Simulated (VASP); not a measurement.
# A VASP study of MnS (Browneite) (PBEsol + U): structure first, properties next, part 4 of 10

Wanted: the relaxed cell of MnS (Browneite) and its properties. The start is a cell from a database of measured crystal structures.

VASP 6.6.1, plane waves and PAW; the level of theory is named at each step.

So far, gap on the k-mesh (eV): step 2 (magnetic order: ferromagnetic) 1.12; step 3 (magnetic order: antiferromagnetic, q = (0, 0, 1/2)) 2.13; step 4 (magnetic order: antiferromagnetic, q = (1/2, 1/2, 0)) 2.64.

**7. Full relaxation (PBEsol + U)**

Level of this step: PBEsol, DFT+U (Mn d 4 eV), spin-polarised from an antiferromagnetic start; plane waves and PAW (Mn_pv, S) (VASP).

Properties are meant for the cell that this level of theory prefers, so cell and atoms are relaxed first (ISIF = 3) until forces and stress are small; EDIFFG sets the threshold.

File INCAR:

```
SYSTEM = MnS
PREC = Accurate
ENCUT = 400
EDIFF = 1E-06
NELM = 100
ISMEAR = 0
SIGMA = 0.05
LREAL = .FALSE.
ALGO = Normal
GGA = PS
NBANDS = 27
ISPIN = 2
MAGMOM = 4.48 -4.48 0 0
LDAU = .TRUE.
LDAUTYPE = 2
LDAUL = 2 -1
LDAUU = 4 0
LDAUJ = 0 0
LDAUPRINT = 1
LASPH = .TRUE.
LMAXMIX = 4
LORBIT = 11
LWAVE = .FALSE.
LCHARG = .FALSE.
KPAR = 4
IBRION = 2
NSW = 60
ISIF = 3
EDIFFG = -0.01
```

File POSCAR:

```
MnS
1.0
    0.0000000000      5.6000000000      5.6000000000
    2.8000000000      2.8000000000      5.6000000000
    2.8000000000      2.8000000000      0.0000000000
Mn S
2 2
Direct
    0.0000000000      0.0000000000      0.0000000000
    0.5000000000      0.0000000000      0.0000000000
    0.0000000000      0.2500000000      0.2500000000
    0.5000000000      0.2500000000      0.2500000000
```

File KPOINTS:

```
Automatic mesh
0
Gamma
8 8 8
0 0 0
```

The projector-augmented-wave data sets are Mn_pv and S (PBE family, release 64).

On the command line:

```bash
> mpirun -np 4 vasp_std
```

The log of the run:

```text
[... set-up lines as in an earlier step ...]
 entering main loop
       N       E                     dE             d eps       ncg     rms          rms(c)
DAV:   1     0.317551200276E+03    0.31755E+03   -0.18635E+04  9372   0.120E+03
DAV:   2    -0.237099952501E+01   -0.31992E+03   -0.30935E+03  8350   0.355E+02
DAV:   3    -0.264638786960E+02   -0.24093E+02   -0.23841E+02  9550   0.102E+02
DAV:   4    -0.270839349776E+02   -0.62006E+00   -0.61878E+00  9519   0.167E+01
DAV:   5    -0.270953364504E+02   -0.11401E-01   -0.11399E-01  9833   0.257E+00    0.141E+01
DAV:   6    -0.265616228629E+02    0.53371E+00   -0.21092E+01  8630   0.463E+01    0.159E+01
DAV:   7    -0.273693083427E+02   -0.80769E+00   -0.32836E+00  8634   0.131E+01    0.908E+00
DAV:   8    -0.273496010644E+02    0.19707E-01   -0.28018E-01  9701   0.502E+00    0.486E+00
DAV:   9    -0.273480539757E+02    0.15471E-02   -0.52271E-02  8912   0.219E+00    0.559E-01
DAV:  10    -0.273537003054E+02   -0.56463E-02   -0.12831E-02  9943   0.173E+00    0.347E-01
DAV:  11    -0.273539543849E+02   -0.25408E-03   -0.21860E-03  9991   0.276E-01    0.209E-01
DAV:  12    -0.273541239273E+02   -0.16954E-03   -0.24981E-04  8864   0.101E-01    0.743E-02
DAV:  13    -0.273541539463E+02   -0.30019E-04   -0.22116E-05  9915   0.421E-02    0.255E-02
DAV:  14    -0.273541550454E+02   -0.10991E-05   -0.10618E-05 10033   0.211E-02    0.129E-02
DAV:  15    -0.273541574100E+02   -0.23645E-05   -0.11448E-05 10527   0.300E-02    0.639E-03
DAV:  16    -0.273541576654E+02   -0.25547E-06   -0.17461E-06  6928   0.935E-03
   1 F= -.27354158E+02 E0= -.27354158E+02  d E =-.273542E+02  mag=    -0.0000
 curvature:   0.00 expect dE= 0.000E+00 dE for cont linesearch  0.000E+00
 trial: gam= 0.00000 g(F)=  0.466E-44 g(S)=  0.447E-03 ort = 0.000E+00 (trialstep = 0.100E+01)
 search vector abs. value=  0.447E-03
 bond charge predicted
       N       E                     dE             d eps       ncg     rms          rms(c)
DAV:   1    -0.273558817275E+02   -0.17243E-02   -0.55691E-02  8352   0.193E+00    0.358E-01
DAV:   2    -0.273547651081E+02    0.11166E-02   -0.37233E-03  9162   0.766E-01    0.290E-01
DAV:   3    -0.273547168242E+02    0.48284E-04   -0.18546E-04  9373   0.117E-01    0.108E-01
DAV:   4    -0.273545877430E+02    0.12908E-03   -0.99759E-05 10642   0.799E-02    0.532E-02
DAV:   5    -0.273545643849E+02    0.23358E-04   -0.40066E-05  9945   0.521E-02    0.197E-02
DAV:   6    -0.273545650728E+02   -0.68791E-06   -0.63799E-06  8137   0.208E-02
   2 F= -.27354565E+02 E0= -.27354565E+02  d E =-.407407E-03  mag=    -0.0000
[...]
3 F= -.27355311E+02 E0= -.27355311E+02  d E =-.115328E-02  mag=    -0.0000
[...]
4 F= -.27355373E+02 E0= -.27355373E+02  d E =-.121523E-02  mag=     0.0000
[...]
5 F= -.27355641E+02 E0= -.27355641E+02  d E =-.268036E-03  mag=    -0.0000
[...]
6 F= -.27355784E+02 E0= -.27355784E+02  d E =-.410710E-03  mag=     0.0000
 curvature:  -1.10 expect dE=-0.927E-04 dE for cont linesearch -0.456E-04
 ZBRENT: increasing intervall
 opt :   1.4178  next Energy=   -27.355849 (dE=-0.476E-03)
 bond charge predicted
       N       E                     dE             d eps       ncg     rms          rms(c)
DAV:   1    -0.273595230557E+02   -0.37397E-02   -0.12825E-01  8554   0.336E+00    0.636E-01
DAV:   2    -0.273562168283E+02    0.33062E-02   -0.13175E-02  8924   0.152E+00    0.550E-01
DAV:   3    -0.273562106745E+02    0.61539E-05   -0.62247E-04  9250   0.200E-01    0.173E-01
DAV:   4    -0.273559420490E+02    0.26863E-03   -0.23393E-04  9808   0.115E-01    0.935E-02
DAV:   5    -0.273558637410E+02    0.78308E-04   -0.10548E-04  9776   0.830E-02    0.345E-02
DAV:   6    -0.273558642244E+02   -0.48341E-06   -0.19250E-05  9492   0.370E-02    0.220E-02
DAV:   7    -0.273558647395E+02   -0.51504E-06   -0.48338E-06  7334   0.189E-02
   7 F= -.27355865E+02 E0= -.27355865E+02  d E =-.491840E-03  mag=     0.0000
 curvature:  -1.56 expect dE=-0.124E-05 dE for cont linesearch -0.121E-05
 trial: gam= 0.00000 g(F)=  0.175E-43 g(S)=  0.794E-06 ort =-0.399E-04 (trialstep = 0.613E+00)
 search vector abs. value=  0.794E-06
 reached required accuracy - stopping structural energy minimisation
```

Run time: 12 min. Hardware: 4 MPI ranks of AMD EPYC 7R43, shared host; peak memory 1.7 GiB; 43 min of CPU time.

OUTCAR, selected parts (step 7):

```text
   k-points           NKPTS =     75   k-points in BZ     NKDIM =     75   number of bands    NBANDS=     27

   NELECT =      38.0000    total number of electrons

atom =   1  type =  1  l = 2

 onsite density matrix

spin component  1

  0.9304  0.0000 -0.0000 -0.0000 -0.0000
  0.0000  0.9336 -0.0000 -0.0000  0.0000
 -0.0000 -0.0000  0.9311  0.0000 -0.0000
 -0.0000 -0.0000  0.0000  0.9336  0.0000
 -0.0000  0.0000 -0.0000  0.0000  0.9300

spin component  2

  0.0751  0.0000  0.0000 -0.0000  0.0000
  0.0000  0.0666 -0.0000  0.0000  0.0000
  0.0000 -0.0000  0.0202  0.0000  0.0000
 -0.0000  0.0000  0.0000  0.0666  0.0000
  0.0000  0.0000  0.0000  0.0000  0.0232

 occupancies and eigenvectors

  o =  0.0202  v =  0.0000  0.0000  0.0000  0.0000  0.0000 -0.0000  0.0000  1.0000  0.0000 -0.0000      0.0000  0.0000  0.0000  0.0000  0.0000  0.0000  0.0000  0.0000  0.0000  0.0000
  o =  0.0232  v =  0.0000  0.0000  0.0000  0.0000  0.0000  0.0000 -0.0000 -0.0000 -0.0000 -1.0000      0.0000  0.0000  0.0000  0.0000  0.0000  0.0000  0.0000  0.0000  0.0000  0.0000
  o =  0.0666  v =  0.0000  0.0000  0.0000  0.0000  0.0000  0.0000 -0.9982  0.0000  0.0601  0.0000      0.0000  0.0000  0.0000  0.0000  0.0000  0.0000  0.0000  0.0000  0.0000  0.0000
  o =  0.0666  v =  0.0000  0.0000  0.0000  0.0000  0.0000  0.0000  0.0601 -0.0000  0.9982 -0.0000      0.0000  0.0000  0.0000  0.0000  0.0000  0.0000  0.0000  0.0000  0.0000  0.0000
  o =  0.0751  v =  0.0000  0.0000  0.0000  0.0000  0.0000 -1.0000 -0.0000 -0.0000  0.0000 -0.0000      0.0000  0.0000  0.0000  0.0000  0.0000  0.0000  0.0000  0.0000  0.0000  0.0000
  o =  0.9300  v =  0.0000 -0.0000  0.0000 -0.0000  1.0000  0.0000  0.0000  0.0000  0.0000  0.0000      0.0000  0.0000  0.0000  0.0000  0.0000  0.0000  0.0000  0.0000  0.0000  0.0000
  o =  0.9304  v =  1.0000  0.0000  0.0000  0.0000  0.0000  0.0000  0.0000  0.0000  0.0000  0.0000      0.0000  0.0000  0.0000  0.0000  0.0000  0.0000  0.0000  0.0000  0.0000  0.0000
  o =  0.9311  v =  0.0000 -0.0000 -1.0000  0.0000  0.0000  0.0000  0.0000  0.0000  0.0000  0.0000      0.0000  0.0000  0.0000  0.0000  0.0000  0.0000  0.0000  0.0000  0.0000  0.0000
  o =  0.9336  v =  0.0000 -0.7544  0.0000  0.6565 -0.0000  0.0000  0.0000  0.0000  0.0000  0.0000      0.0000  0.0000  0.0000  0.0000  0.0000  0.0000  0.0000  0.0000  0.0000  0.0000
  o =  0.9336  v =  0.0000  0.6565 -0.0000  0.7544  0.0000  0.0000  0.0000  0.0000  0.0000  0.0000      0.0000  0.0000  0.0000  0.0000  0.0000  0.0000  0.0000  0.0000  0.0000  0.0000

atom =   2  type =  1  l = 2

 onsite density matrix

spin component  1

  0.0751  0.0000  0.0000 -0.0000  0.0000
  0.0000  0.0666 -0.0000  0.0000  0.0000
  0.0000 -0.0000  0.0202  0.0000 -0.0000
 -0.0000  0.0000  0.0000  0.0666  0.0000
  0.0000  0.0000 -0.0000  0.0000  0.0232

spin component  2

 occupancies and eigenvectors

  o =  0.0202  v = -0.0000 -0.0000  1.0000 -0.0000  0.0000  0.0000  0.0000  0.0000  0.0000  0.0000      0.0000  0.0000  0.0000  0.0000  0.0000  0.0000  0.0000  0.0000  0.0000  0.0000
  o =  0.0232  v =  0.0000 -0.0000  0.0000 -0.0000 -1.0000  0.0000  0.0000  0.0000  0.0000  0.0000      0.0000  0.0000  0.0000  0.0000  0.0000  0.0000  0.0000  0.0000  0.0000  0.0000
  o =  0.0666  v =  0.0000  0.2852  0.0000  0.9585 -0.0000  0.0000  0.0000  0.0000  0.0000  0.0000      0.0000  0.0000  0.0000  0.0000  0.0000  0.0000  0.0000  0.0000  0.0000  0.0000
  o =  0.0666  v = -0.0000  0.9585  0.0000 -0.2852 -0.0000  0.0000  0.0000  0.0000  0.0000  0.0000      0.0000  0.0000  0.0000  0.0000  0.0000  0.0000  0.0000  0.0000  0.0000  0.0000
  o =  0.0751  v = -1.0000 -0.0000 -0.0000  0.0000 -0.0000  0.0000  0.0000  0.0000  0.0000  0.0000      0.0000  0.0000  0.0000  0.0000  0.0000  0.0000  0.0000  0.0000  0.0000  0.0000
  o =  0.9300  v =  0.0000  0.0000  0.0000  0.0000  0.0000  0.0000 -0.0000 -0.0000 -0.0000 -1.0000      0.0000  0.0000  0.0000  0.0000  0.0000  0.0000  0.0000  0.0000  0.0000  0.0000
  o =  0.9304  v =  0.0000  0.0000  0.0000  0.0000  0.0000  1.0000  0.0000  0.0000  0.0000  0.0000      0.0000  0.0000  0.0000  0.0000  0.0000  0.0000  0.0000  0.0000  0.0000  0.0000
  o =  0.9311  v =  0.0000  0.0000  0.0000  0.0000  0.0000  0.0000  0.0000  1.0000 -0.0000 -0.0000      0.0000  0.0000  0.0000  0.0000  0.0000  0.0000  0.0000  0.0000  0.0000  0.0000
  o =  0.9336  v =  0.0000  0.0000  0.0000  0.0000  0.0000  0.0000 -0.0745 -0.0000 -0.9972  0.0000      0.0000  0.0000  0.0000  0.0000  0.0000  0.0000  0.0000  0.0000  0.0000  0.0000
  o =  0.9336  v =  0.0000  0.0000  0.0000  0.0000  0.0000  0.0000  0.9972 -0.0000 -0.0745 -0.0000      0.0000  0.0000  0.0000  0.0000  0.0000  0.0000  0.0000  0.0000  0.0000  0.0000

 E-fermi :   3.2774

 spin component 1
 k-point     1 :       0.0000    0.0000    0.0000
  band No.  band energies     occupation
    ...
     15       1.1068      1.00000
     16       1.1068      1.00000
     17       2.7094      1.00000
     18       3.0372      1.00000
     19       3.0372      1.00000
     20       5.7049      0.00000
     21       6.2659      0.00000
     22       6.5212      0.00000
     23       7.1045      0.00000
     24       8.1561      0.00000
    ...

 k-point     2 :       0.1250    0.0000    0.0000
  band No.  band energies     occupation
    ...
     15       0.8903      1.00000
     16       1.2092      1.00000
     17       2.5152      1.00000
     18       2.7437      1.00000
     19       3.0091      1.00000
     20       6.0643      0.00000
     21       6.5054      0.00000
     22       6.6183      0.00000
     23       7.0945      0.00000
     24       8.0625      0.00000
    ...

  Total       -0.0052624     -0.0052624      0.0032325      0.0000000     -0.0000000      0.0000000
  in kB       -0.0961353     -0.0961353      0.0590529      0.0000000     -0.0000000      0.0000000
  external PRESSURE =      -0.0444059 kB  Pullay stress =       0.0000000 kB

 POSITION                                       TOTAL-FORCE (eV/Angst)
 -----------------------------------------------------------------------------------
      0.00000      0.00000      0.00000         0.000000      0.000000      0.000000
     -0.00000      2.82044      2.75623         0.000000      0.000000     -0.000000
      1.41022      1.41022      1.37812        -0.000000      0.000000     -0.000000
      1.41022      4.23066      4.13435         0.000000     -0.000000     -0.000000
 -----------------------------------------------------------------------------------
    total drift:                               -0.000007     -0.000012      0.000004

  FREE ENERGIE OF THE ION-ELECTRON SYSTEM (eV)
  ---------------------------------------------------
  free  energy   TOTEN  =       -27.3558647395 eV

  energy  without entropy=      -27.3558647395  energy(sigma->0) =      -27.35586474

 reached required accuracy - stopping structural energy minimisation

 magnetization (x)
# of ion       s       p       d       tot
------------------------------------------
    1        0.032   0.046   4.397   4.475
    2       -0.032  -0.046  -4.397  -4.475
    3        0.000   0.000   0.000   0.000
    4        0.000   0.000   0.000   0.000
--------------------------------------------------
tot          0.000   0.000   0.000   0.000

[... 5 parts as in an earlier step ...]

[... 11 further parts left out ...]
```

The magnetic order is the lowest of the few collinear ones that converged above; longer or canted patterns were not tried. The cell is doubled for it, so bands and modes from the zone boundary of the chemical cell fold onto Γ and the labels are those of the larger cell. The run keeps the 8 symmetry operations of its start, so it cannot find a distortion of lower symmetry.

The steps of the relaxation:

```tsv
step	energy less that of the first step (eV)	largest force (eV/Å)	pressure (GPa)	volume (Å³)
1	0.0000	0.0000	-0.05	87.81
2	-0.0004	0.0000	0.03	87.72
3	-0.0012	0.0000	0.16	87.44
4	-0.0012	0.0000	0.26	87.30
5	-0.0015	0.0000	0.14	87.42
6	-0.0016	0.0000	0.08	87.51
7	-0.0017	0.0000	0.00	87.70
```

```tsv
cell as run	before	after	change
a (Å)	7.920	7.887	-0.4 %
b (Å)	6.859	6.804	-0.8 %
c (Å)	3.960	3.989	+0.7 %
α (°)	54.74	54.11	-1.1 %
β (°)	60.00	59.62	-0.6 %
γ (°)	30.00	30.38	+1.3 %
volume (Å³/atom)	21.95	21.93	-0.1 %
```

Final coordinates:

```xyz
4
Lattice="0.0000 5.6409 5.5125 2.8204 2.8204 5.5125 2.8204 2.8204 0.0000" Properties=species:S:1:pos:R:3 pbc="T T T"
Mn    0.0000    0.0000    0.0000
Mn    0.0000    2.8204    2.7562
S     1.4102    1.4102    1.3781
S     1.4102    4.2307    4.1343
```

Numbers from this step:

| Item | Value |
| --- | --- |
| irreducible k-points | 75 |
| free energy (TOTEN) | -27.36 eV |
| Fermi energy | 3.277 eV |
| pressure | -0.004441 GPa |
| conduction bottom at k | 0, 0.5, 0.5 |
| SCF cycles over all ionic steps | 56 |
| gap on the k-mesh | 2.644 eV |
| least direct gap on the k-mesh | 2.668 eV |

It ends with forces that vanish by symmetry and a pressure of 0.00 GPa.

[end of part 4 of 10]

[Lines on the potential files, build, host, timing and source positions are cut from VASP's logs without a mark.]

[Logs are printed without paths, hosts, clocks, repeated set-up lines and the standing remarks that a program may print on its own settings, such as how far it seeks lower states.]

[Hosts, paths, dates, database ids (printed as entryN), source tags and the programs' standing remarks are cut or masked in the printed files.]

[A measured line is paired with the nearest computed mode of its activity, which favours agreement.]

[In band tables of VASP the shares of atoms and orbitals are scaled to a sum of 1 inside the atoms' spheres.]
